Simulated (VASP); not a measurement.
Computed with PBE GGA, VASP's PBE PAW potentials (set 64) (plane waves; VASP).

VASP ran on this input.

INCAR:
```
ISMEAR=1   # Methfessel-Paxton
ENCUT=400
LREAL=Auto   # projection in real space or not
NELM=100   # most electronic steps
SYSTEM=Cu30Mg
LWAVE=.False.
ISYM=0
NELMIN=4
ALGO=Fast   # Davidson, then RMM-DIIS
EDIFF=1E-5   # SCF stop (eV)
IBRION=2   # conjugate gradients
GGA=PE   # PBE
LMAXMIX=4
ISIF=2
LASPH=.True.   # aspherical one-centre terms
LCHARG=.False.
SIGMA=0.1
NSW=60   # most ionic steps
PREC=Normal
EDIFFG=-0.03
```

**KPOINTS**
```
Regular mesh
0
Monkhorst
2 2 2
```

### POSCAR
```
Cu30Mg
1.0
  7.2630069020   0.0000000000   0.0000000000
  0.0000000000   7.2630069020   0.0000000000
  0.0000000000   0.0000000000   7.2630069020
Cu Mg
30 1
Cartesian
  3.6019502759   0.0001162081  -0.0002542052
  5.4251538465   1.7941515430  -0.0169881731
  5.4423381208  -0.0152014734   1.7906435106
 -0.0093257009  -0.0201112661   0.0228494197
  1.8429734754   1.7879126200   0.0120202764
  3.6358975702   3.6555294778   0.0100737906
  5.4501458532   5.4594715541  -0.0068490155
  1.8274887447   0.0196101186   1.8136817685
  5.4273182226   3.6327744772   1.8426393771
  3.6405313686   0.0217817577   3.6599235970
  5.4282769395   1.8002452058   3.6540405614
  5.4717750878   0.0155864128   5.4380166317
 -0.0022006911   3.6381781543  -0.0002251532
  1.8144225952   5.4433622048   0.0223555352
 -0.0188692919   1.8270820163   1.8280334702
  1.8414191919   3.6037079236   1.8246343829
  3.6398341199   5.4449455403   1.7887769179
 -0.0278536315  -0.0199442170   3.6492832919
  1.7953862541   1.7939481788   3.6226280566
  5.4463182486   5.4591882968   3.6496827573
  1.8016760181   0.0247160125   5.4184573541
  3.6239644498   1.7976232603   5.4377696895
  5.4438851413   3.6313945059   5.4420839156
 -0.0172496414   5.4301507952   1.7995915351
  0.0138287651   3.6264266092   3.6365657668
  1.8154103642   5.4430353695   3.6456735775
  0.0033918242   1.8038403942   5.4756680595
  1.7991412287   3.6096999043   5.4541913481
  3.6310168295   5.4281316793   5.4236721931
  0.0023895293   5.4345376514   5.4232945167
  3.6580933193   3.6498352804   3.6606789497
```

POTCAR, in this order: Cu Mg (PBE.64 set). Program: vasp_std.

The run wrote:

File OSZICAR:
```
...
RMM:   6    -0.111125546076E+03    0.31876E-03   -0.90524E-04  2267   0.107E-01    0.669E-02
RMM:   7    -0.111125509423E+03    0.36653E-04   -0.26446E-04  1593   0.847E-02    0.360E-02
RMM:   8    -0.111125489217E+03    0.20207E-04   -0.42095E-05  1255   0.360E-02    0.154E-02
RMM:   9    -0.111125487726E+03    0.14903E-05   -0.14599E-05   915   0.148E-02
   5 F= -.11112549E+03 E0= -.11112764E+03  d E =-.184905E-01
       N       E                     dE             d eps       ncg     rms          rms(c)
DAV:   1    -0.110987725374E+03    0.13776E+00   -0.73134E+01  1684   0.211E+01    0.667E-01
RMM:   2    -0.111080197317E+03   -0.92472E-01   -0.99301E-01  1592   0.527E+00    0.843E-01
RMM:   3    -0.111129216401E+03   -0.49019E-01   -0.61441E-01  2200   0.284E+00    0.485E-01
RMM:   4    -0.111129241885E+03   -0.25484E-04   -0.34278E-02  2243   0.525E-01    0.444E-01
RMM:   5    -0.111128142685E+03    0.10992E-02   -0.12274E-03  1894   0.130E-01    0.402E-01
RMM:   6    -0.111124850789E+03    0.32919E-02   -0.69400E-03  2254   0.315E-01    0.227E-01
RMM:   7    -0.111124440919E+03    0.40987E-03   -0.39314E-03  1825   0.291E-01    0.138E-01
RMM:   8    -0.111124198117E+03    0.24280E-03   -0.52269E-04  1615   0.119E-01    0.724E-02
RMM:   9    -0.111124161595E+03    0.36522E-04   -0.22779E-04  1850   0.553E-02    0.524E-02
RMM:  10    -0.111124128750E+03    0.32845E-04   -0.16797E-04  1744   0.381E-02    0.106E-02
RMM:  11    -0.111124130883E+03   -0.21334E-05   -0.26405E-05  1007   0.204E-02
   6 F= -.11112413E+03 E0= -.11112670E+03  d E =-.171336E-01
       N       E                     dE             d eps       ncg     rms          rms(c)
DAV:   1    -0.111102249376E+03    0.21879E-01   -0.18628E+01  1698   0.105E+01    0.322E-01
RMM:   2    -0.111125359831E+03   -0.23110E-01   -0.24814E-01  1595   0.277E+00    0.444E-01
RMM:   3    -0.111136981472E+03   -0.11622E-01   -0.14692E-01  2228   0.136E+00    0.249E-01
RMM:   4    -0.111136807792E+03    0.17368E-03   -0.65622E-03  2246   0.234E-01    0.230E-01
RMM:   5    -0.111136499127E+03    0.30866E-03   -0.24348E-04  1812   0.626E-02    0.205E-01
RMM:   6    -0.111135617052E+03    0.88208E-03   -0.23843E-03  2266   0.176E-01    0.105E-01
RMM:   7    -0.111135536559E+03    0.80493E-04   -0.68259E-04  1635   0.135E-01    0.644E-02
RMM:   8    -0.111135478165E+03    0.58394E-04   -0.10469E-04  1592   0.542E-02    0.315E-02
RMM:   9    -0.111135471195E+03    0.69695E-05   -0.40575E-05  1245   0.239E-02
   7 F= -.11113547E+03 E0= -.11113783E+03  d E =-.284739E-01
       N       E                     dE             d eps       ncg     rms          rms(c)
DAV:   1    -0.111136122355E+03   -0.64419E-03   -0.66526E+00  1712   0.624E+00    0.170E-01
RMM:   2    -0.111143255129E+03   -0.71328E-02   -0.75524E-02  1594   0.155E+00    0.178E-01
RMM:   3    -0.111147170304E+03   -0.39152E-02   -0.44122E-02  2253   0.732E-01    0.141E-01
RMM:   4    -0.111147090525E+03    0.79779E-04   -0.14306E-03  1924   0.110E-01    0.130E-01
RMM:   5    -0.111146956078E+03    0.13445E-03   -0.17370E-04  1597   0.676E-02    0.116E-01
RMM:   6    -0.111146608541E+03    0.34754E-03   -0.93024E-04  2264   0.987E-02    0.425E-02
RMM:   7    -0.111146597127E+03    0.11414E-04   -0.10453E-04  1585   0.542E-02    0.295E-02
RMM:   8    -0.111146588210E+03    0.89166E-05   -0.21313E-05   920   0.270E-02
   8 F= -.11114659E+03 E0= -.11114907E+03  d E =-.111170E-01
       N       E                     dE             d eps       ncg     rms          rms(c)
DAV:   1    -0.111101205820E+03    0.45391E-01   -0.32294E+01  1691   0.138E+01    0.416E-01
RMM:   2    -0.111138430484E+03   -0.37225E-01   -0.39585E-01  1594   0.343E+00    0.512E-01
RMM:   3    -0.111158516422E+03   -0.20086E-01   -0.24293E-01  2250   0.176E+00    0.320E-01
RMM:   4    -0.111158195078E+03    0.32134E-03   -0.87718E-03  2098   0.265E-01    0.299E-01
RMM:   5    -0.111157570207E+03    0.62487E-03   -0.58262E-04  1657   0.111E-01    0.267E-01
RMM:   6    -0.111155695156E+03    0.18751E-02   -0.45304E-03  2266   0.228E-01    0.115E-01
RMM:   7    -0.111155603145E+03    0.92011E-04   -0.77732E-04  1621   0.147E-01    0.751E-02
RMM:   8    -0.111155559321E+03    0.43823E-04   -0.13571E-04  1614   0.635E-02    0.457E-02
RMM:   9    -0.111155552770E+03    0.65514E-05   -0.48967E-05  1483   0.283E-02
   9 F= -.11115555E+03 E0= -.11115819E+03  d E =-.200816E-01
       N       E                     dE             d eps       ncg     rms          rms(c)
DAV:   1    -0.111146115536E+03    0.94438E-02   -0.10468E+01  1696   0.784E+00    0.225E-01
RMM:   2    -0.111157458107E+03   -0.11343E-01   -0.12168E-01  1594   0.195E+00    0.230E-01
RMM:   3    -0.111163799385E+03   -0.63413E-02   -0.72327E-02  2254   0.946E-01    0.180E-01
RMM:   4    -0.111163652953E+03    0.14643E-03   -0.25878E-03  2173   0.145E-01    0.165E-01
RMM:   5    -0.111163453857E+03    0.19910E-03   -0.15537E-04  1599   0.585E-02    0.147E-01
RMM:   6    -0.111162924750E+03    0.52911E-03   -0.13875E-03  2266   0.129E-01    0.676E-02
RMM:   7    -0.111162890355E+03    0.34394E-04   -0.28881E-04  1593   0.887E-02    0.389E-02
RMM:   8    -0.111162874544E+03    0.15812E-04   -0.48853E-05  1385   0.404E-02    0.195E-02
RMM:   9    -0.111162873598E+03    0.94554E-06   -0.15298E-05   918   0.163E-02
  10 F= -.11116287E+03 E0= -.11116553E+03  d E =-.732083E-02
       N       E                     dE             d eps       ncg     rms          rms(c)
DAV:   1    -0.111154128311E+03    0.87462E-02   -0.57746E+00  1696   0.581E+00    0.159E-01
RMM:   2    -0.111160251266E+03   -0.61230E-02   -0.65186E-02  1594   0.144E+00    0.151E-01
RMM:   3    -0.111163692122E+03   -0.34409E-02   -0.38133E-02  2245   0.681E-01    0.132E-01
RMM:   4    -0.111163612421E+03    0.79701E-04   -0.14345E-03  2164   0.108E-01    0.120E-01
RMM:   5    -0.111163502587E+03    0.10983E-03   -0.88151E-05  1594   0.452E-02    0.107E-01
RMM:   6    -0.111163229810E+03    0.27278E-03   -0.75808E-04  2266   0.938E-02    0.470E-02
RMM:   7    -0.111163214289E+03    0.15521E-04   -0.13877E-04  1592   0.617E-02    0.282E-02
RMM:   8    -0.111163205275E+03    0.90140E-05   -0.23363E-05   919   0.277E-02
  11 F= -.11116321E+03 E0= -.11116588E+03  d E =-.765251E-02
       N       E                     dE             d eps       ncg     rms          rms(c)
DAV:   1    -0.111162367859E+03    0.84643E-03   -0.80754E-01  1696   0.217E+00    0.524E-02
RMM:   2    -0.111163191401E+03   -0.82354E-03   -0.87810E-03  1593   0.536E-01    0.442E-02
RMM:   3    -0.111163656270E+03   -0.46487E-03   -0.49668E-03  2191   0.243E-01    0.516E-02
RMM:   4    -0.111163641890E+03    0.14380E-04   -0.21447E-04  1652   0.449E-02    0.444E-02
RMM:   5    -0.111163618267E+03    0.23623E-04   -0.23381E-05   933   0.253E-02    0.341E-02
RMM:   6    -0.111163595273E+03    0.22994E-04   -0.10708E-04  1592   0.375E-02    0.167E-02
RMM:   7    -0.111163592575E+03    0.26981E-05   -0.15956E-05   918   0.194E-02
  12 F= -.11116359E+03 E0= -.11116628E+03  d E =-.803981E-02
       N       E                     dE             d eps       ncg     rms          rms(c)
DAV:   1    -0.111160988480E+03    0.26068E-02   -0.31139E+00  1696   0.426E+00    0.114E-01
RMM:   2    -0.111164399736E+03   -0.34113E-02   -0.36410E-02  1601   0.109E+00    0.108E-01
RMM:   3    -0.111166283542E+03   -0.18838E-02   -0.20704E-02  2236   0.493E-01    0.978E-02
RMM:   4    -0.111166233838E+03    0.49704E-04   -0.84779E-04  2211   0.855E-02    0.846E-02
RMM:   5    -0.111166174392E+03    0.59446E-04   -0.43514E-05  1055   0.322E-02    0.728E-02
RMM:   6    -0.111166067924E+03    0.10647E-03   -0.46506E-04  2262   0.713E-02    0.363E-02
RMM:   7    -0.111166055122E+03    0.12802E-04   -0.59342E-05  1438   0.404E-02    0.228E-02
RMM:   8    -0.111166047119E+03    0.80037E-05   -0.15682E-05   918   0.205E-02
  13 F= -.11116605E+03 E0= -.11116872E+03  d E =-.245454E-02
```

**OUTCAR**
```
------------------------ aborting loop because EDIFF is reached ----------------------------------------
  FORCE on cell =-STRESS in cart. coord.  units (eV):
  Direction    XX          YY          ZZ          XY          YZ          ZX
  --------------------------------------------------------------------------------------
  Total        5.3205590      3.9323462      3.9268737      0.0018747     -1.2132355      0.0017670
  in kB       22.2494087     16.4442079     16.4213233      0.0078397     -5.0734844      0.0073894
  external PRESSURE =      18.3716466 kB  Pullay stress =       0.0000000 kB
  volume of cell :      383.13
      direct lattice vectors                 reciprocal lattice vectors
     7.263006902  0.000000000  0.000000000     0.137684022  0.000000000  0.000000000
     0.000000000  7.263006902  0.000000000     0.000000000  0.137684022  0.000000000
     0.000000000  0.000000000  7.263006902     0.000000000  0.000000000  0.137684022
 POSITION                                       TOTAL-FORCE (eV/Angst)
 -----------------------------------------------------------------------------------
      3.63257      0.01721      0.02753        -0.013077     -0.008424     -0.019756
      5.42902      1.81923      0.02850        -0.005907     -0.009786     -0.000507
      5.42792      0.02147      1.82986        -0.001375      0.000062     -0.025877
      7.25850      0.01193      0.01388         0.006377     -0.018748     -0.009893
      1.83033      1.81929      0.02400         0.001360     -0.003584      0.013318
      3.62773      3.62025      0.03990         0.001913     -0.003050      0.022369
      5.43216      5.45712      0.00219         0.013263      0.005258     -0.003946
      1.83135      0.02018      1.82388        -0.001209      0.005265     -0.002875
      5.53584      3.65563      1.77403        -0.006938     -0.001766      0.013830
      3.62729      0.03286      3.62746         0.005561      0.013480     -0.006937
      5.53394      1.76736      3.66232        -0.001623      0.008866     -0.002010
      5.43084      7.25611      5.46116         0.021291      0.002414      0.013997
      7.26014      3.63031      7.23524         0.006016      0.001364      0.002556
      1.82402      5.45832      7.26171        -0.003464      0.000713      0.006198
      0.00082      1.80561      1.81331        -0.006691      0.002478     -0.004706
      1.72165      3.66182      1.77495         0.002454     -0.022387      0.001065
      3.62834      5.46497      1.79829         0.001161      0.024970      0.000613
      0.00023      7.23169      3.63943        -0.008546     -0.012969     -0.008824
      1.72606      1.76675      3.66621        -0.009231      0.003615     -0.012352
      5.43737      5.45648      3.62306         0.000690     -0.001578      0.001803
      1.82851      7.25564      5.46656        -0.022558      0.006603     -0.004243
      3.63157      1.78834      5.47491        -0.009977      0.018059      0.015807
      5.43656      3.61800      5.46432         0.000400     -0.003144     -0.007320
      7.25957      5.48343      1.80819         0.002384     -0.007216      0.018625
      7.25974      3.63374      3.63925         0.002880      0.002976      0.003706
      1.81963      5.45708      3.62723         0.002396      0.005424     -0.013923
      7.25936      1.80474      5.48321         0.004366      0.006598      0.015872
      1.81969      3.62054      5.46069         0.005846     -0.011672      0.013771
      3.63141      5.43968      5.44735        -0.010984     -0.004350     -0.005482
      7.25750      5.44385      5.45044         0.006408      0.008797      0.004153
      3.62695      3.49113      3.49961         0.016815     -0.008267     -0.019031
 -----------------------------------------------------------------------------------
    total drift:                                0.030654     -0.036182     -0.080298
  FREE ENERGIE OF THE ION-ELECTRON SYSTEM (eV)
  ---------------------------------------------------
  free  energy   TOTEN  =      -111.1660471186 eV

  energy  without entropy=     -111.1740736642  energy(sigma->0) =     -111.16872263

 reached required accuracy - stopping structural energy minimisation
```
(Selected blocks of OUTCAR.)

CONTCAR:
```
Cu30Mg
   1.00000000000000
     7.2630069019999999    0.0000000000000000    0.0000000000000000
     0.0000000000000000    7.2630069019999999    0.0000000000000000
     0.0000000000000000    0.0000000000000000    7.2630069019999999
  Cu              Mg
    30     1
Direct
     0.5001462683368847    0.0023688703427581    0.0037909867379395
     0.7474895969731739    0.2504795494878286    0.0039235334619402
     0.7473384591141000    0.0029555056060011    0.2519423461413521
     0.9993791912150732    0.0016427619553005    0.0019114382949683
     0.2520067353813462    0.2504878023541562    0.0033042106001999
     0.4994799221190036    0.4984506014938522    0.0054929158810703
     0.7479220634773081    0.7513578056145047    0.0003008935042653
     0.2521478006815326    0.0027778395197583    0.2511190839992035
     0.7621964825711542    0.5033211778161499    0.2442550105173553
     0.4994200919375492    0.0045237131382226    0.4994428428155532
     0.7619350001444717    0.2433377073055306    0.5042434061502016
     0.7477392631735653    0.9990500320095379    0.7519139395153818
     0.9996052718010502    0.4998358267289841    0.9961766598296113
     0.2511388250481987    0.7515240610885255    0.9998209148860202
     0.0001127992163388    0.2486039706385470    0.2496635826574516
     0.2370430357516178    0.5041736145992184    0.2443820224564442
     0.4995637788131163    0.7524391728657165    0.2475955788718113
     0.0000318086640540    0.9956877925853020    0.5010915653079496
     0.2376502710067920    0.2432530383750165    0.5047778561322381
     0.7486383893585234    0.7512706653762686    0.4988372300498924
     0.2517570537812562    0.9989856571854129    0.7526584395788670
     0.5000086053977606    0.2462253976663952    0.7538073263258078
     0.7485269513334661    0.4981406875614475    0.7523491826053476
     0.9995267934312160    0.7549803119096559    0.2489591137941321
     0.9995495791062596    0.5003082955250303    0.5010660346518805
     0.2505333973287943    0.7513520664010234    0.4994110626805707
     0.9994982337605550    0.2484844431553677    0.7549498093690378
     0.2505420603167113    0.4984902226562702    0.7518496298201707
     0.4999877059984405    0.7489565561673410    0.7500134947668312
     0.9992411415062269    0.7495316645490633    0.7504388749107712
     0.4993724232544646    0.4806731883218107    0.4818400136857379
```

The cell is a supercell with a defect, built from Cu (fcc): Mg on a Cu site next to an empty Cu site, relaxed at fixed cell as an end point of Mg's hop into a neighbouring vacancy. The run is not spin-polarised, so no state with unpaired spins was tried.
